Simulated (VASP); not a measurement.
A VASP calculation is set up with these files.

File POSCAR:
```
GaSb
1
    0.0000000000     3.0500000000     3.0500000000
    3.0500000000     0.0000000000     3.0500000000
    3.0500000000     3.0500000000     0.0000000000
Ga Sb
1 2
Direct
  0.0000000000   0.0000000000   0.0000000000
  0.2500000000   0.2500000000   0.2500000000
  0.3000000000   0.3000000000   0.3000000000
```

### KPOINTS
```
Automatic mesh
0
Gamma
6 6 6
0 0 0
```

### INCAR
```
SYSTEM = GaSb
PREC = Accurate
ENCUT = 400
EDIFF = 1E-6
NELM = 40
ALGO = Normal
LREAL = .FALSE.
LASPH = .TRUE.
ISMEAR = 0
SIGMA = 0.05
GGA = PE
LMAXMIX = 4
LWAVE = .FALSE.
LCHARG = .FALSE.
ISIF = 2
```

POTCAR, in this order: Ga_d Sb (PBE.64 set). Program: vasp_std.

Output

File standard output:
```
...
DAV:   1     0.338627992088E+03    0.33863E+03   -0.10956E+04  1021   0.167E+03
DAV:   2     0.194388865678E+03   -0.14424E+03   -0.14028E+03  1109   0.388E+02
DAV:   3     0.160854997329E+03   -0.33534E+02   -0.33166E+02  1426   0.153E+02
DAV:   4     0.156930960276E+03   -0.39240E+01   -0.37870E+01  1296   0.483E+01
DAV:   5     0.155798751153E+03   -0.11322E+01   -0.10901E+01  1453   0.208E+01    0.123E+03
DAV:   6     0.242033018493E+03    0.86234E+02   -0.38370E+03  1230   0.658E+02    0.290E+02
DAV:   7     0.343641538843E+03    0.10161E+03   -0.55299E+02  1077   0.197E+02    0.242E+02
DAV:   8     0.353895916019E+03    0.10254E+02   -0.47262E+02  1314   0.122E+02    0.549E+01
DAV:   9     0.353296907458E+03   -0.59901E+00   -0.10176E+02  1240   0.699E+01    0.999E+01
DAV:  10     0.351821197503E+03   -0.14757E+01   -0.15090E+01  1324   0.228E+01    0.105E+02
DAV:  11     0.349833021146E+03   -0.19882E+01   -0.43370E+00  1321   0.115E+01    0.149E+02
DAV:  12     0.352435993034E+03    0.26030E+01   -0.45236E+00  1148   0.139E+01    0.974E+01
DAV:  13     0.352990972342E+03    0.55498E+00   -0.88211E-01  1236   0.957E+00    0.110E+02
DAV:  14     0.356147369229E+03    0.31564E+01   -0.34137E+00  1148   0.146E+01    0.134E+02
DAV:  15     0.355487695990E+03   -0.65967E+00   -0.20878E+00  1273   0.144E+01    0.193E+02
DAV:  16     0.355771223160E+03    0.28353E+00   -0.42996E-01  1145   0.494E+00    0.159E+02
DAV:  17     0.357666487243E+03    0.18953E+01   -0.13250E+01  1242   0.118E+01    0.120E+02
DAV:  18     0.357554847845E+03   -0.11164E+00   -0.10183E+00  1157   0.646E+00    0.112E+02
DAV:  19     0.357456318940E+03   -0.98529E-01   -0.20746E+00  1314   0.614E+00    0.711E+01
DAV:  20     0.357280223491E+03   -0.17610E+00   -0.91623E-01  1321   0.548E+00    0.350E+01
DAV:  21     0.356954598777E+03   -0.32562E+00   -0.76778E-01  1314   0.575E+00    0.334E+01
DAV:  22     0.357030522608E+03    0.75924E-01   -0.24934E-01  1106   0.298E+00    0.478E+01
DAV:  23     0.357302903235E+03    0.27238E+00   -0.24578E-01  1196   0.237E+00    0.353E+01
DAV:  24     0.357673047800E+03    0.37014E+00   -0.14966E+00  1266   0.444E+00    0.257E+01
DAV:  25     0.357666017440E+03   -0.70304E-02   -0.16730E-01  1267   0.237E+00    0.173E+01
DAV:  26     0.357676634367E+03    0.10617E-01   -0.98376E-02  1235   0.147E+00    0.157E+01
DAV:  27     0.357671638793E+03   -0.49956E-02   -0.33077E-02  1150   0.101E+00    0.140E+01
DAV:  28     0.357674566789E+03    0.29280E-02   -0.51436E-02  1189   0.846E-01    0.142E+01
DAV:  29     0.357669616202E+03   -0.49506E-02   -0.31631E-02  1269   0.840E-01    0.157E+01
DAV:  30     0.357667060234E+03   -0.25560E-02   -0.91854E-03  1367   0.525E-01    0.169E+01
DAV:  31     0.357666385387E+03   -0.67485E-03   -0.43932E-03  1230   0.303E-01    0.168E+01
DAV:  32     0.357666467671E+03    0.82284E-04   -0.30217E-03  1303   0.274E-01    0.148E+01
DAV:  33     0.357670901271E+03    0.44336E-02   -0.73076E-03  1159   0.350E-01    0.153E+01
DAV:  34     0.357673784118E+03    0.28828E-02   -0.95937E-03  1196   0.417E-01    0.946E+00
DAV:  35     0.357672903903E+03   -0.88022E-03   -0.36502E-03  1086   0.301E-01    0.661E+00
DAV:  36     0.357674244810E+03    0.13409E-02   -0.17532E-03  1275   0.190E-01    0.573E+00
DAV:  37     0.357674378627E+03    0.13382E-03   -0.58938E-04  1244   0.178E-01    0.435E+00
DAV:  38     0.357674812191E+03    0.43356E-03   -0.56720E-04  1435   0.112E-01    0.341E+00
DAV:  39     0.357675190578E+03    0.37839E-03   -0.75949E-04  1418   0.134E-01    0.178E+00
DAV:  40     0.357675315746E+03    0.12517E-03   -0.41699E-04  1411   0.885E-02

 -----------------------------------------------------------------------------
|                                                                             |
|           W    W    AA    RRRRR   N    N  II  N    N   GGGG   !!!           |
|           W    W   A  A   R    R  NN   N  II  NN   N  G    G  !!!           |
|           W    W  A    A  R    R  N N  N  II  N N  N  G       !!!           |
|           W WW W  AAAAAA  RRRRR   N  N N  II  N  N N  G  GGG   !            |
|           WW  WW  A    A  R   R   N   NN  II  N   NN  G    G                |
|           W    W  A    A  R    R  N    N  II  N    N   GGGG   !!!           |
|                                                                             |
|     The electronic self-consistency was not achieved in the given           |
|     number of steps (NELM). The forces and other quantities evaluated       |
|     might not be reliable so examine the results carefully. If you find     |
|     spurious results, we suggest increasing NELM, if you were close to      |
|     convergence or switching to a different ALGO or adjusting the           |
|     density mixing parameters otherwise.                                    |
|                                                                             |
 -----------------------------------------------------------------------------

   1 F= 0.35767532E+03 E0= 0.35768309E+03  d E =-.155473E-01
```

### OUTCAR
```
------------------------ aborting loop EDIFF was not reached (unconverged)  ----------------------------
  FORCE on cell =-STRESS in cart. coord.  units (eV):
  Direction    XX          YY          ZZ          XY          YZ          ZX
  --------------------------------------------------------------------------------------
  Total      187.7974376    187.7974376    187.7974376    182.5503864    182.5503864    182.5503864
  in kB     5302.3785619   5302.3785619   5302.3785619   5154.2303646   5154.2303646   5154.2303646
  external PRESSURE =    5302.3785619 kB  Pullay stress =       0.0000000 kB
  volume of cell :       56.75
      direct lattice vectors                 reciprocal lattice vectors
     0.000000000  3.050000000  3.050000000    -0.163934426  0.163934426  0.163934426
     3.050000000  0.000000000  3.050000000     0.163934426 -0.163934426  0.163934426
     3.050000000  3.050000000  0.000000000     0.163934426  0.163934426 -0.163934426
  FREE ENERGIE OF THE ION-ELECTRON SYSTEM (eV)
  ---------------------------------------------------
  free  energy   TOTEN  =       357.6753157464 eV

  energy  without entropy=      357.6908630700  energy(sigma->0) =      357.68308941
```
(Selected blocks of OUTCAR.)

**Question.** Read the log: what went wrong, and how is it fixed?

**Answer.** The cause: one atom is typed twice, on or next to the same site. The run did not converge; its last values are not results. To mend it, correct POSCAR.
File POSCAR:
```
GaSb
1
    0.0000000000     3.0500000000     3.0500000000
    3.0500000000     0.0000000000     3.0500000000
    3.0500000000     3.0500000000     0.0000000000
Ga Sb
1 1
Direct
  0.0000000000   0.0000000000   0.0000000000
  0.2500000000   0.2500000000   0.2500000000
```
The mended run (PBE GGA, plane waves, VASP's PBE PAW potentials (set 64)) converges, and its OSZICAR ends with
```
   1 F= -.73117149E+01 E0= -.73116296E+01  d E =-.170707E-03
```
